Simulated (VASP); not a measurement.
LiNO3, 10 atoms in the cell. The cell holds a slab with vacuum, 10 atoms: a = 4.716 Å, b = 4.683 Å, c = 21.376 Å, α = 90.00°, β = 90.00°, γ = 119.72°. The cell was built by a generator and needn't be a form met in nature.

```yaml
Program: VASP 6.6.1
Task: single point
Functional: PBE
Potentials_or_basis: VASP PAW PBE potentials, release 64 (Li_sv, N, O)
Cutoff: 520 eV
k_mesh: 4 × 4 × 1
Occupations: fermi-dirac, width 0.05 eV
Spin: no spin polarisation
Dipole_correction: no
Further_INCAR_settings: ALGO = Fast; EDIFF = 1e-06; NBANDS = 37
```

Potentials or basis: VASP PAW PBE potentials, release 64 (Li_sv, N, O).

The run is started by

```sh
$ cat potpaw_PBE.64/Li_sv/POTCAR potpaw_PBE.64/N/POTCAR potpaw_PBE.64/O/POTCAR > POTCAR
$ mpirun -np 1 vasp_std > vasp.out
```

Hardware: 1 thread of AMD EPYC 9R45 96-Core Processor (Zen 5), on a shared host.

**Question.** Estimate the wall time of this run.

**Answer.** Run time: 4.5 min on 1 thread of AMD EPYC 9R45 96-Core Processor (Zen 5) (shared host), peak memory 0.53 GiB. Counts: scf iterations 31, k points 10.
